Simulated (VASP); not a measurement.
# Ti2BN (I4/mmm) in VASP: notebook

One crystal, Ti2BN, is run at these levels: PBE; tasks: relaxation of cell and atoms.

All numbers are computed with VASP 6.6.1; they aren't measurements. Logs are shortened: lines on timing, memory, paths and dates and some standing lists are left out, and cuts for length are marked.

**1. The crystal as given**

The structure is tetragonal, space group I4/mmm (No. 139). Conventional cell: a = 4.058 Å, b = 4.058 Å, c = 5.658 Å, α = 90.00°, β = 90.00°, γ = 90.00°. Around Ti (site symmetry mmm) lie 2 B at 2.03 Å and 2 N at 2.03 Å. B (site symmetry 4/mmm) has 4 Ti at 2.03 Å as nearest neighbours. N (site symmetry 4/mmm) has 4 Ti at 2.03 Å as nearest neighbours.

The cell was built by a generator and needn't be a form met in nature.

**2. Relaxation of cell and atoms, PBE**

INCAR reads:

```
PREC = Normal ; ENCUT = 520
EDIFF = 1E-4 ; ISMEAR = 0
SIGMA = 0.15 ; LREAL = F
LASPH = T ; NELM = 60
ALGO = Fast ; ISIF = 3
LWAVE = F ; LCHARG = F
GGA = PE ; IBRION = 2
NSW = 24 ; EDIFFG = -0.08
```

KPOINTS reads:

```
Automatic mesh
0
Gamma
  5 5 5
```

POSCAR reads:

```
Ti2BN
1.0
   -2.0287901900      2.0287901900      2.8291501600
    2.0287901900     -2.0287901900      2.8291501600
    2.0287901900      2.0287901900     -2.8291501600
Ti B N
2 1 1
Direct
    0.5000000000      0.0000000000      0.5000000000
    0.0000000000      0.5000000000      0.5000000000
    0.5000000000      0.5000000000      0.0000000000
    0.0000000000      0.0000000000      0.0000000000
```

Potentials or basis: VASP PAW PBE potentials, release 64 (Ti_sv, B, N).

Started as:

```console
$ cat potpaw_PBE.64/Ti_sv/POTCAR potpaw_PBE.64/B/POTCAR potpaw_PBE.64/N/POTCAR > POTCAR
$ mpirun -np 1 vasp_std > vasp.out
```

OUTCAR:

```text
PREC = Normal
   ENCUT = 520
   EDIFF = 1E-4
   ISMEAR = 0
   LREAL = F
   LASPH = T
   NELM = 60
   ISIF = 3
   GGA = PE
   IBRION = 2
   NSW = 24
   EDIFFG = -0.08

 ion  position               nearest neighbor table
   1  0.500  0.000  0.500-   3 2.03   4 2.03   3 2.03   4 2.03   2 2.83   2 2.83   2 2.87   2 2.87
                             2 2.87   2 2.87
   2  0.000  0.500  0.500-   3 2.03   4 2.03   4 2.03   3 2.03   1 2.83   1 2.83   1 2.87   1 2.87
                             1 2.87   1 2.87
   3  0.500  0.500  0.000-   1 2.03   2 2.03   1 2.03   2 2.03
   4  0.000  0.000  0.000-   1 2.03   2 2.03   2 2.03   1 2.03

  LATTYP: Found a body centered tetragonal cell.
 ALAT       =     4.0575803800
 C/A-ratio  =     1.3945011041

  Lattice vectors:

 A1 = (  -2.0287901900,   2.0287901900,   2.8291501600)
 A2 = (   2.0287901900,  -2.0287901900,   2.8291501600)
 A3 = (   2.0287901900,   2.0287901900,  -2.8291501600)

Analysis of symmetry for initial positions (statically):
=====================================================================
 Subroutine PRICEL returns:
 Original cell was already a primitive cell.

 Routine SETGRP: Setting up the symmetry group for a
 body centered tetragonal supercell.

 Subroutine GETGRP returns: Found 16 space group operations
 (whereof 16 operations were pure point group operations)
 out of a pool of 16 trial point group operations.

The static configuration has the point symmetry D_4h.

Analysis of symmetry for dynamics (positions and initial velocities):
=====================================================================
 Subroutine PRICEL returns:
 Original cell was already a primitive cell.

 Routine SETGRP: Setting up the symmetry group for a
 body centered tetragonal supercell.

 Subroutine GETGRP returns: Found 16 space group operations
 (whereof 16 operations were pure point group operations)
 out of a pool of 16 trial point group operations.

The dynamic configuration has the point symmetry D_4h.

 Subroutine INISYM returns: Found 16 space group operations
 (whereof 16 operations are pure point group operations),
 and found     1 'primitive' translations

----------------------------------------------------------------------------------------

                                     Primitive cell

  volume of cell :      46.5790

  direct lattice vectors                    reciprocal lattice vectors
    -2.028790190  2.028790190  2.829150160     0.000000000  0.246452296  0.176731517
     2.028790190 -2.028790190  2.829150160     0.246452296  0.000000000  0.176731517
     2.028790190  2.028790190 -2.829150160     0.246452296  0.246452296  0.000000000

  length of vectors
     4.029400687  4.029400687  4.029400687     0.303270116  0.303270116  0.348536179

  position of ions in fractional coordinates (direct lattice)
     0.500000000  0.000000000  0.500000000
     0.000000000  0.500000000  0.500000000
     0.500000000  0.500000000  0.000000000
     0.000000000  0.000000000  0.000000000

  ion indices of the primitive-cell ions
   primitive index   ion index
                 1           1
                 2           2
                 3           3
                 4           4

----------------------------------------------------------------------------------------

 KPOINTS: Automatic mesh

Automatic generation of k-mesh.
 Grid dimensions read from file:
 generate k-points for:    5    5    5

 Generating k-lattice:

  Cartesian coordinates                     Fractional coordinates (reciprocal lattice)
     0.000000000  0.049290459  0.035346303     0.200000000  0.000000000  0.000000000
     0.049290459  0.000000000  0.035346303     0.000000000  0.200000000  0.000000000
     0.049290459  0.049290459  0.000000000     0.000000000  0.000000000  0.200000000

  Length of vectors
     0.060654023  0.060654023  0.069707236

  Shift w.r.t. Gamma in fractional coordinates (k-lattice)
     0.000000000  0.000000000  0.000000000

 Subroutine IBZKPT returns following result:
 ===========================================

 Found     18 irreducible k-points:

 Following reciprocal coordinates:
            Coordinates               Weight
  0.000000  0.000000  0.000000      1.000000
  0.200000 -0.000000  0.000000      8.000000
  0.400000  0.000000  0.000000      8.000000
  0.200000  0.200000  0.000000      8.000000
  0.400000  0.200000  0.000000     16.000000
 -0.400000  0.200000  0.000000     16.000000
[... 10 lines left out ...]
 -0.400000  0.400000  0.400000      4.000000
 -0.400000 -0.400000  0.400000      2.000000
   k-points           NKPTS =     18   k-points in BZ     NKDIM =     18   number of bands    NBANDS=     20
   number of dos      NEDOS =    301   number of ions     NIONS =      4
   total plane-waves  NPLWV =  13824
   dimension x,y,z NGX =    24 NGY =   24 NGZ =   24
   dimension x,y,z NGXF=    48 NGYF=   48 NGZF=   48
   ions per type =               2   1   1
   NGX,Y,Z   is equivalent  to a cutoff of   9.90,  9.90,  9.90 a.u.
   NGXF,Y,Z  is equivalent  to a cutoff of  19.80, 19.80, 19.80 a.u.
 SYSTEM =  unknown system
   PREC   = normal    normal or accurate (medium, high low for compatibility)
   ISTART =      0    job   : 0-new  1-cont  2-samecut
   ICHARG =      2    charge: 1-file 2-atom 10-const
   ISPIN  =      1    spin polarized calculation?
   LNONCOLLINEAR =      F non collinear calculations
   LSORBIT =      F    spin-orbit coupling
   LASPH  =      T    aspherical Exc in radial PAW
   ENCUT  =  520.0 eV  38.22 Ry    6.18 a.u.   7.49  7.49  7.49*2*pi/ulx,y,z
   NELM   =     60;   NELMIN=  2; NELMDL= -5     # of ELM steps
   EDIFF  = 0.1E-03   stopping-criterion for ELM
   LREAL  =      F    real-space projection
   EDIFFG = -.8E-01   stopping-criterion for IOM
   NSW    =     24    number of steps for IOM
   IBRION =      2    ionic relax: 0-MD 1-quasi-New 2-CG
   NFREE  =      1    steps in history (QN), initial steepest desc. (CG)
   ISIF   =      3    stress and relaxation
   ISYM   =      2    0-nonsym 1-usesym 2-fastsym
   POTIM  = 0.5000    time-step for ionic-motion
   TEBEG  =    0.0;   TEEND  =   0.0 temperature during run
   PSTRESS=    0.0 pullay stress
   NELECT =      32.0000    total number of electrons
   NUPDOWN=      -1.0000    fix difference up-down
   EMIN   =  10.00;   EMAX   =-10.00  energy-range for DOS
   EFERMI =   0.00;   METHOD = LEGACY
   ISMEAR =     0;   SIGMA  =   0.15  broadening in eV -4-tet -1-fermi 0-gaus
   EFERMI_NEDOS =   21; number of points for ismear=-14 and -15
   IALGO  =     68    algorithm
   IMIX   =      4    mixing-type and parameters
     AMIX     =   0.40;   BMIX     =  1.00
     AMIX_MAG =   1.60;   BMIX_MAG =  1.00
  volume/ion in A,a.u.               =      11.64        78.58
  Fermi-wavevector in a.u.,A,eV,Ry     =   1.444535  2.729775 28.391024  2.086681
  Thomas-Fermi vector in A             =   2.562819
   LORBIT       =      0    0 simple, 1 ext, 2 COOP (PROOUT), +10 PAW based schemes
   GGA     = PE    functional components
   LHFCALC =     F    Hartree Fock is set to
   AEXX    =    0.0000 exact exchange contribution
   IVDW    =     0    specifies the selected vdW correction
   LEPSILON=     F    determine dielectric tensor
   LRPA    =     F    only Hartree local field effects (RPA)
 conjugate gradient relaxation of ions
 non-spin polarized calculation
 RMM-DIIS sequential band-by-band and
 Gauss-broadening in eV      SIGMA  =   0.15
  energy-cutoff  :      520.00
  volume of cell :       46.58
 maximum number of plane-waves:      1273
   NGX = 15   NGY = 15   NGZ = 15

--------------------------------------- Ionic step        1  -------------------------------------------

 number of electron      32.0000021 magnetization

 Free energy of the ion-electron system (eV)
  ---------------------------------------------------
  ext. energy  EPLUGINS =         0.00000000
  ---------------------------------------------------
  free energy    TOTEN  =       -30.20068229 eV

  energy without entropy =      -30.17990538  energy(sigma->0) =      -30.19029384

------------------------ aborting loop because EDIFF is reached ----------------------------------------

  FORCE on cell =-STRESS in cart. coord.  units (eV):
  Direction    XX          YY          ZZ          XY          YZ          ZX
  --------------------------------------------------------------------------------------
  -------------------------------------------------------------------------------------
  Total        9.2403956      9.2403956      3.2356366      0.0000000      0.0000000      0.0000000
  in kB      317.8417069    317.8417069    111.2961297      0.0000000      0.0000000      0.0000000
  external PRESSURE =     248.9931812 kB  Pullay stress =       0.0000000 kB
[... 25 lines left out ...]
--------------------------------------- Ionic step        2  -------------------------------------------

 number of electron      31.9999976 magnetization

------------------------ aborting loop EDIFF was not reached (unconverged)  ----------------------------

  FORCE on cell =-STRESS in cart. coord.  units (eV):
  Direction    XX          YY          ZZ          XY          YZ          ZX
  --------------------------------------------------------------------------------------
  -------------------------------------------------------------------------------------
  Total       -9.8852545     -9.8852545     -0.7934305      0.0000000     -0.0000000      0.0000000
  in kB     -264.9149332   -264.9149332    -21.2631427      0.0000000     -0.0000000      0.0000000
  external PRESSURE =    -183.6976697 kB  Pullay stress =       0.0000000 kB
[... 57 lines left out ...]
  FREE ENERGIE OF THE ION-ELECTRON SYSTEM (eV)
  ---------------------------------------------------
  free  energy   TOTEN  =       -30.6243059727 eV

  energy  without entropy=      -30.6001455682  energy(sigma->0) =      -30.61222577

[... ionic steps 4 to 8 ...]

--------------------------------------- Ionic step        9  -------------------------------------------

 number of electron      32.0000007 magnetization

------------------------ aborting loop because EDIFF is reached ----------------------------------------
[... 71 lines left out ...]
--------------------------------------- Ionic step       11  -------------------------------------------

 number of electron      31.9999987 magnetization

 Free energy of the ion-electron system (eV)
  ---------------------------------------------------
  ext. energy  EPLUGINS =         0.00000000
  ---------------------------------------------------
  free energy    TOTEN  =       -30.84917975 eV

  energy without entropy =      -30.82460462  energy(sigma->0) =      -30.83689218

 E-fermi :   5.0058     XC(G=0): -10.2589

 val. band max:        4.9404109219   @ k =   0.0000   0.0000   0.0000
 cond. band min:       5.0462184091   @ k =   0.2000  -0.0000   0.0000
 fundamental gap:      0.1058074872
 Fermi energy:         5.0058041024

 k-point     1 :       0.0000    0.0000    0.0000
  band No.  band energies     occupation
      1     -51.6133      2.00000
      2     -51.5332      2.00000
      3     -28.2486      2.00000
      4     -28.2291      2.00000
      5     -27.8344      2.00000
      6     -27.8344      2.00000
[... 434 lines left out ...]
  FREE ENERGIE OF THE ION-ELECTRON SYSTEM (eV)
  ---------------------------------------------------
  free  energy   TOTEN  =       -30.8491797478 eV

  energy  without entropy=      -30.8246046201  energy(sigma->0) =      -30.83689218

 reached required accuracy - stopping structural energy minimisation
```

Run time: 2.8 min. Hardware: 1 thread of Intel Xeon Platinum 8559C (Emerald Rapids), shared host; peak memory 0.15 GiB.

Results:

- Free energy: -30.8492 eV
- Relaxed volume: 15.18 Å³/atom
- Relaxed cell: a = 4.578 Å, b = 4.578 Å, c = 4.578 Å, α = 125.93°, β = 125.93°, γ = 80.00°
- Space group after relaxing (to 0.05 Å): I4/mmm (No. 139)
- Energy gained by relaxing: 162.1 meV/atom
- Ionic steps: 11
- Pressure after relaxing: -0.5 GPa
- Band gap on the k mesh: none (metal or under the smearing width)

The path:
| step | energy change (eV) | largest force (eV/Å) | pressure (GPa) | volume (Å³) |
| --- | --- | --- | --- | --- |
| 1 | 0.0000 | 0.0000 | 24.90 | 46.58 |
| 2 | 0.2956 | 0.0000 | -18.37 | 59.78 |
| 3 | -0.4236 | 0.0000 | 0.93 | 51.69 |
| 4 | -0.4239 | 0.0000 | 0.79 | 51.80 |
| 5 | -0.4391 | 0.0000 | 0.86 | 52.31 |
| 6 | -0.4800 | 0.0000 | 1.33 | 53.83 |
| 7 | -0.5789 | 0.0000 | 0.43 | 56.78 |
| 8 | -0.6080 | 0.0000 | 3.09 | 62.31 |
| 9 | -0.6450 | 0.0000 | 1.51 | 59.88 |
| 10 | -0.5936 | 0.0000 | -5.92 | 64.15 |
| 11 | -0.6485 | 0.0000 | -0.51 | 60.73 |

Final structure:
```
CELL_PARAMETERS angstrom
-2.08073 2.08073 3.50657
2.08073 -2.08073 3.50657
2.08073 2.08073 -3.50657
ATOMIC_POSITIONS crystal
Ti 0.50000 0.00000 0.50000
Ti 0.00000 0.50000 0.50000
B 0.50000 0.50000 0.00000
N 0.00000 0.00000 0.00000
```

Caveat: the k mesh is coarse (spacing up to 0.44 Å⁻¹), so the values aren't converged; the volume moved by over 15 % at a fixed basis, so the end points are rough; the relaxation stopped at a loose force limit of 0.08 eV/Å, so its end isn't a converged minimum.

(Continued in part 2 of 2.)
